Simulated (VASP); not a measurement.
Output of a VASP run:

**OSZICAR**
```
       N       E                     dE             d eps       ncg     rms          rms(c)
DAV:   1     0.206230653541E+03    0.20623E+03   -0.13665E+04   320   0.179E+03
DAV:   2     0.114591363162E+02   -0.19477E+03   -0.19134E+03   328   0.401E+02
DAV:   3    -0.101889779714E+02   -0.21648E+02   -0.21567E+02   536   0.101E+02
DAV:   4    -0.108587744773E+02   -0.66980E+00   -0.66949E+00   464   0.175E+01
DAV:   5    -0.108837583828E+02   -0.24984E-01   -0.24984E-01   520   0.218E+00    0.497E+00
DAV:   6    -0.947891557033E+01    0.14048E+01   -0.43814E+00   424   0.860E+00    0.434E+00
DAV:   7    -0.939741396809E+01    0.81502E-01   -0.10608E+00   424   0.375E+00    0.340E+00
DAV:   8    -0.941504269274E+01   -0.17629E-01   -0.23050E-01   376   0.204E+00    0.636E-01
DAV:   9    -0.940817461440E+01    0.68681E-02   -0.70337E-02   400   0.871E-01    0.564E-01
DAV:  10    -0.941389296128E+01   -0.57183E-02   -0.81617E-03   336   0.420E-01    0.828E-02
DAV:  11    -0.941404123594E+01   -0.14827E-03   -0.26600E-03   448   0.173E-01    0.456E-02
DAV:  12    -0.941434655530E+01   -0.30532E-03   -0.10114E-03   360   0.120E-01    0.435E-02
DAV:  13    -0.941434174783E+01    0.48075E-05   -0.61812E-05   432   0.284E-02    0.169E-02
DAV:  14    -0.941434026542E+01    0.14824E-05   -0.27255E-05   344   0.163E-02    0.307E-03
DAV:  15    -0.941434013425E+01    0.13117E-06   -0.98116E-07   344   0.532E-03
   1 F= -.94143401E+01 E0= -.94143401E+01  d E =-.192057E-13
```

OUTCAR:
```
------------------------ aborting loop because EDIFF is reached ----------------------------------------
  FORCE on cell =-STRESS in cart. coord.  units (eV):
  Direction    XX          YY          ZZ          XY          YZ          ZX
  --------------------------------------------------------------------------------------
  Total       -0.3983881     -0.3983881     -0.3983881     -0.0000000     -0.0000000      0.0000000
  in kB       -5.9131896     -5.9131896     -5.9131896     -0.0000000     -0.0000000      0.0000000
  external PRESSURE =      -5.9131896 kB  Pullay stress =       0.0000000 kB
  volume of cell :      107.94
      direct lattice vectors                 reciprocal lattice vectors
     0.000000000  3.779100000  3.779100000    -0.132306634  0.132306634  0.132306634
     3.779100000  0.000000000  3.779100000     0.132306634 -0.132306634  0.132306634
     3.779100000  3.779100000  0.000000000     0.132306634  0.132306634 -0.132306634
  FREE ENERGIE OF THE ION-ELECTRON SYSTEM (eV)
  ---------------------------------------------------
  free  energy   TOTEN  =        -9.4143401343 eV

  energy  without entropy=       -9.4143401343  energy(sigma->0) =       -9.41434013
```
(Selected blocks of OUTCAR.)

File POSCAR:
```
K2S
1
    0.0000000000     3.7791000000     3.7791000000
    3.7791000000     0.0000000000     3.7791000000
    3.7791000000     3.7791000000     0.0000000000
K S
2 1
Direct
  0.2500000000   0.2500000000   0.2500000000
  0.7500000000   0.7500000000   0.7500000000
  0.0000000000   0.0000000000   0.0000000000
```

Task: Reconstruct the remaining input files.

Result: This is not unique; one that fits is the input of the run itself, PBE GGA, plane waves, VASP's PBE PAW potentials (set 64).

### KPOINTS
```
Automatic mesh
0
Gamma
5 5 5
0 0 0
```

INCAR:
```
ALGO = Normal
EDIFF = 1E-6
ENCUT = 800
GGA = PE
ISIF = 2
ISMEAR = 0
LASPH = .True.
LCHARG = .False.
LREAL = .False.
LWAVE = .False.
NELM = 100
PREC = Accurate
SIGMA = 0.05
SYSTEM = K2S
```

POTCAR, in this order: K_sv S (PBE.64 set). Program: vasp_std.

The compound is K2S in the antifluorite structure. The cell was not relaxed at this level. The run is one of a series of settings (ENCUT = 800 against the base run), some of them coarse on purpose.
